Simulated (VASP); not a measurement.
The input files of a VASP run:

File KPOINTS:
```
Automatic mesh
0
Gamma
7 7 4
0 0 0
```

### INCAR
```
ALGO = Normal
EDIFF = 1E-6
EDIFFG = -0.1
ENCUT = 300
GGA = PE
IBRION = 2
ISIF = 2
ISMEAR = -1
LASPH = .True.
LCHARG = .False.
LMAXMIX = 6
LREAL = .False.
LWAVE = .False.
NELM = 100
NSW = 50
PREC = Accurate
SIGMA = 0.01
SYSTEM = PtS2
```

POSCAR:
```
PtS2
1
    3.4745710000     0.0000000000     0.0000000000
   -1.7372860000     3.0090670000     0.0000000000
    0.0000000000     0.0000000000     5.4800910000
Pt S
1 2
Direct
  0.0089890000  -0.0040490000   0.0011310000
  0.6646830000   0.3340360000   0.7823750000
  0.3263280000   0.6700120000   0.2164940000
```

POTCAR, in this order: Pt S (PBE.64 set). Program: vasp_std.

Problem. Write an equivalent input for Quantum ESPRESSO's pw.x.

Solution. One equivalent input (not run):
```
&CONTROL
  calculation = 'relax'
  pseudo_dir = './pseudo'
  outdir = './out'
  tprnfor = .true.
  tstress = .true.
  nstep = 50
  forc_conv_thr = 0.0039
/
&SYSTEM
  ibrav = 0
  nat = 3
  ntyp = 2
  ecutwfc = 84
  occupations = 'smearing'
  smearing = 'fermi-dirac'
  degauss = 0.000735
  input_dft = 'pbe'
/
&ELECTRONS
  conv_thr = 7.3e-08
  electron_maxstep = 100
/
&IONS
/
ATOMIC_SPECIES
  Pt 195.084 Pt.upf
  S 32.060 S.upf
CELL_PARAMETERS angstrom
     3.4745710    0.0000000    0.0000000
    -1.7372860    3.0090670    0.0000000
     0.0000000    0.0000000    5.4800910
ATOMIC_POSITIONS crystal
  Pt   0.0089890 -0.0040490  0.0011310
  S    0.6646830  0.3340360  0.7823750
  S    0.3263280  0.6700120  0.2164940
K_POINTS automatic
  7 7 4 0 0 0
```
The two are equivalent in intent, not identical: the potentials are each code's own (VASP's PAW set, PseudoDojo norm-conserving files in pw.x), so ENCUT and ecutwfc are chosen apart and not converted; conv_thr bounds pw.x's estimated SCF error, while EDIFF bounds the energy change between steps; forc_conv_thr acts on force components and is met together with etot_conv_thr.

The structure comes from a computed database's PtS2 entry; how it stands against other phases isn't given here. In the starting cell atoms are displaced from their ideal sites. This run relaxes the ions in a fixed cell. The run is one of a series of settings (EDIFFG = -0.1, IBRION = 2, NSW = 50 against the base run), some of them coarse on purpose.
